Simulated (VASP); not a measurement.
TlCl (CsCl type) is relaxed at rising pressure, each step from the one before. Symmetry mostly holds the structure type, and other phases were not tried. The mesh follows the cell, and a change of mesh leaves a small step in the series.

Data:

TlCl is modelled in the cubic space group Pm-3m (No. 221), the CsCl type structure, Pearson symbol cP2. Cell: a = b = c = 3.6953 Å, α = β = γ = 90.00°. Tl on 1a is coordinated by 8 Cl at 3.200 Å (cubic). Cl on 1b sees 8 Tl at 3.200 Å (cubic). (Neighbours: up to the widest gap in distance over summed covalent radii, below 1.35, at either atom; cation-cation and far metal-metal contacts left out.)

Computed with LDA (Ceperley-Alder, Perdew-Zunger), VASP's LDA PAW potentials (set 64) (plane waves; VASP). Run with 500 eV cut-off, 7×7×7 Γ-centred mesh, Gaussian smearing of 0.050 eV (at 30 and 45 GPa, first-order Methfessel-Paxton smearing of 0.1 eV), potentials Tl_d Cl.

```csv
P (GPa),V (Å³/atom),H − H(0) (eV/atom),space group,k-mesh
0,25.23,0.000,Pm-3m,7×7×7
5,22.75,0.746,Pm-3m,7×7×7
10,21.23,1.432,Pm-3m,8×8×8
20,19.29,2.693,Pm-3m,8×8×8
30,17.96,3.853,Pm-3m,11×11×11
45,16.53,5.464,Pm-3m,11×11×11
```

Pressures at which the relaxation failed are left out.
